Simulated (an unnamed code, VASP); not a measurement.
# Cross-check of Ti6HCO14 (TiO2(101) slab with HCOO) between VASP and the unnamed code, part 2 of 2

Aim: how closely do two programs agree when they are given the same cell, functional and k mesh? The cell is taken from a series of runs on this material, whose earlier steps may have relaxed, scaled, displaced or heated it; both programs get it as it stands.

VASP 6.6.1 and the unnamed code.

So far: Starting point; the unnamed code: single point, PBE with D4.

## 3. VASP: single point, PBE with D4

Level of this step: PBE with D4, no spin polarisation; plane waves and PAW (Ti_sv, O, C, H) (VASP).

The same cell, functional, mesh and smearing now go to VASP, with its own data sets.

Lines of VASP's logs that name or quote its potential files are left out.

INCAR reads:

```
SYSTEM = Ti6HCO14
PREC = Accurate
ENCUT = 520
EDIFF = 1E-06
NELM = 120
ISMEAR = -1
SIGMA = 0.025
LREAL = Auto
ALGO = Normal
GGA = PE
IVDW = 13
NBANDS = 384
LASPH = .TRUE.
LORBIT = 11
LWAVE = .FALSE.
LCHARG = .FALSE.
ISIF = 2
GGA_COMPAT = .FALSE.
NCORE = 2
```

POSCAR reads:

```
Ti6HCO14
1.0
   11.3550000000      0.0000000000      0.0000000000
    0.0000000000     10.2392600000      0.0000000000
    0.0000000000      0.0000000000     23.5090000000
Ti O C H
24 56 4 4
Direct
    0.0083300000      0.0857800000      0.3293200000
    0.1652400000      0.5771600000      0.3292800000
    0.1673600000      0.2931200000      0.3657800000
    0.0015700000      0.7917700000      0.3686400000
    0.0020000000      0.9416400000      0.4791400000
    0.1684900000      0.4415900000      0.4782600000
    0.1667200000      0.1598500000      0.5142600000
    0.9981000000      0.6525800000      0.5169900000
    0.3342700000      0.0754200000      0.3281500000
    0.5016800000      0.5879000000      0.3276100000
    0.5002400000      0.2927300000      0.3670400000
    0.3354700000      0.7943200000      0.3626200000
    0.3299600000      0.9442300000      0.4791300000
    0.5009900000      0.4471400000      0.4807800000
    0.4990400000      0.1635500000      0.5138800000
    0.3298100000      0.6601700000      0.5197000000
    0.6645100000      0.0767900000      0.3261200000
    0.8333600000      0.5836600000      0.3298000000
    0.8352100000      0.2979100000      0.3669500000
    0.6666900000      0.7957300000      0.3684800000
    0.6660700000      0.9432400000      0.4792900000
    0.8334200000      0.4449800000      0.4801600000
    0.8319600000      0.1603300000      0.5169200000
    0.6742100000      0.6585900000      0.5184800000
    0.0004200000      0.2635500000      0.3598400000
    0.1623900000      0.7590500000      0.3577600000
    0.1690300000      0.4731500000      0.3972900000
    0.9974900000      0.9780900000      0.3978500000
    0.9994500000      0.6160300000      0.3354500000
    0.1701000000      0.1200300000      0.3361500000
    0.1675000000      0.3975500000      0.2958400000
    0.9989500000      0.9021600000      0.2979400000
    0.0020000000      0.1206100000      0.5100900000
    0.1673000000      0.6195000000      0.5103400000
    0.1678500000      0.3376800000      0.5479600000
    0.9967200000      0.8359700000      0.5459700000
    0.9969600000      0.4828200000      0.4856100000
    0.1705000000      0.9848000000      0.4842200000
    0.1681600000      0.2658500000      0.4466900000
    0.0031300000      0.7667900000      0.4483300000
    0.3340600000      0.2575700000      0.3601500000
    0.4976600000      0.7626800000      0.3621400000
    0.5013000000      0.4798600000      0.3975100000
    0.3336100000      0.9759100000      0.3967900000
    0.3293500000      0.6196600000      0.3359100000
    0.5020200000      0.1145600000      0.3361800000
    0.5012700000      0.3990000000      0.2992600000
    0.3347700000      0.8990700000      0.2969700000
    0.3335300000      0.1227800000      0.5094100000
    0.5014200000      0.6223400000      0.5080900000
    0.4989000000      0.3406500000      0.5446500000
    0.3316900000      0.8414500000      0.5462300000
    0.3365500000      0.4811000000      0.4845600000
    0.4996100000      0.9787100000      0.4837100000
    0.4994400000      0.2589400000      0.4483900000
    0.3400300000      0.7648200000      0.4463000000
    0.6667600000      0.2577900000      0.3608400000
    0.8366400000      0.7602800000      0.3628700000
    0.8331700000      0.4742900000      0.3954900000
    0.6678200000      0.9765600000      0.3980700000
    0.6698100000      0.6155100000      0.3358600000
    0.8363700000      0.1150300000      0.3320700000
    0.8332600000      0.3959600000      0.2982800000
    0.6666400000      0.9018300000      0.2976200000
    0.6672800000      0.1259600000      0.5095700000
    0.8372500000      0.6252100000      0.5102000000
    0.8372300000      0.3354300000      0.5463000000
    0.6677000000      0.8431000000      0.5462300000
    0.6656700000      0.4833700000      0.4847300000
    0.8323900000      0.9800000000      0.4867100000
    0.8337200000      0.2621200000      0.4465100000
    0.6639200000      0.7643600000      0.4475100000
    0.3395400000      0.8397800000      0.6324800000
    0.5002000000      0.9765600000      0.6314300000
    0.9943400000      0.8769400000      0.6328300000
    0.0005800000      0.0942300000      0.6340000000
    0.0015200000      0.4848000000      0.6025500000
    0.1638100000      0.6158700000      0.6014300000
    0.6646100000      0.4721500000      0.6318600000
    0.5027900000      0.3439400000      0.6319500000
    0.4141900000      0.9107200000      0.6552200000
    0.0006600000      0.9762900000      0.6556000000
    0.0828900000      0.5488900000      0.6266200000
    0.5831600000      0.4088800000      0.6550000000
    0.4128600000      0.9072200000      0.7010600000
    0.0061300000      0.9842600000      0.7047500000
    0.0833900000      0.5528600000      0.6730300000
    0.5826800000      0.4150000000      0.7005600000
```

KPOINTS reads:

```
Automatic mesh
0
Gamma
1 1 1
0 0 0
```

The projector-augmented-wave data sets are Ti_sv, O, C and H (PBE family, release 64).

Started as:

```console
$ mpirun -np 8 vasp_gam
```

Numbers of over 12 decimals in the logs are rounded to 6 here.

The log of the run:

```text
[banner, memory and clock lines left out]
running    8 mpi-ranks, on    1 nodes
[...]
LDA part: xc-table for (Slater+PW92), standard interpolation
 POSCAR, INCAR and KPOINTS ok, starting setup
[...]
entering main loop
       N       E                     dE             d eps       ncg     rms          rms(c)
DAV:   1     0.103831354148E+05    0.10383E+05   -0.35173E+05   880   0.168E+03
DAV:   2     0.102673695338E+04   -0.93564E+04   -0.90265E+04   944   0.499E+02
DAV:   3    -0.774389453864E+03   -0.18011E+04   -0.17822E+04   944   0.225E+02
DAV:   4    -0.928151153130E+03   -0.15376E+03   -0.15338E+03  1088   0.701E+01
[...]
DAV:  42    -0.722832167795E+03   -0.26179E-05   -0.13820E-07   448   0.588E-04    0.619E-04
DAV:  43    -0.722832169143E+03   -0.13471E-05   -0.83125E-08   440   0.459E-04    0.590E-04
DAV:  44    -0.722832169821E+03   -0.67842E-06   -0.37628E-08   424   0.360E-04
   1 F= -.73392505E+03 E0= -.73387572E+03  d E =-.986551E-01
```

Hardware: 8 MPI ranks of AMD EPYC 7R43 (Zen 3), shared host.

Parts of OUTCAR (step 3):

```text
  FREE ENERGIE OF THE ION-ELECTRON SYSTEM (eV)
  ---------------------------------------------------
  free  energy   TOTEN  =      -733.9250504701 eV

  energy  without entropy=     -733.8263953856  energy(sigma->0) =     -733.87572293
```

The gap is under twice the smearing width, so the edge states are partly filled and the run can't tell a small gap from a semimetal.

## 4. Comparison

Known differences besides the potentials themselves: the cutoff is 420 eV in the unnamed code and 520 eV in VASP (PREC = Accurate, projectors in real space). Total energies have different zeros and are not compared.

Forces on 8 of the 88 atoms, those with the largest forces and the largest differences (eV/Å; atoms numbered as in POSCAR):

| atom | unnamed code x, y, z | VASP x, y, z |
| --- | --- | --- |
| Ti1 | -2.630, -4.914, 1.325 | -2.651, -4.921, 1.269 |
| Ti10 | -0.079, -5.201, 2.517 | -0.092, -5.214, 2.459 |
| Ti18 | 0.406, -4.538, 1.321 | 0.411, -4.531, 1.244 |
| Ti24 | -1.560, 3.890, -1.326 | -1.591, 3.890, -1.273 |
| O73 | -1.541, -0.879, 0.820 | -1.836, -1.137, 0.623 |
| O75 | -0.368, -7.611, -1.299 | -0.420, -8.350, -1.696 |
| C81 | 4.024, 2.070, -3.650 | 4.127, 2.188, -3.364 |
| C82 | 0.224, 8.941, 1.068 | 0.274, 9.426, 1.547 |

The forces differ by 97 meV/Å r.m.s., which is 6.2 % of the r.m.s. force of 1.568 eV/Å (both taken over all components). Where the cell holds vacuum, a pressure given here is an average over it and none of the material.

## 5. Results

| Item | Value |
| --- | --- |
| r.m.s. force difference (single point, PBE with D4) | 6.2 % of the r.m.s. force |

The r.m.s. force difference is 6.2 % of the r.m.s. force (single point, PBE with D4), beyond the 3 % picked in this series as the mark of a large difference. What causes the difference of the single point, PBE with D4 pair stays open here. Such differences can come from data sets, numerical settings and the points named under the comparisons, not from the functional's error against experiment.

[Lines on the potential files, build, host, timing and source positions are cut from VASP's logs without a mark.]

[Logs are printed without paths, hosts, clocks, repeated set-up lines and the standing remarks that a program may print on its own settings, such as how far it seeks lower states.]

[Hosts, paths, dates, database ids (printed as entryN), source tags and the programs' standing remarks are cut or masked in the printed files.]

[VASP runs that did not converge can be left out without a line of their own.]
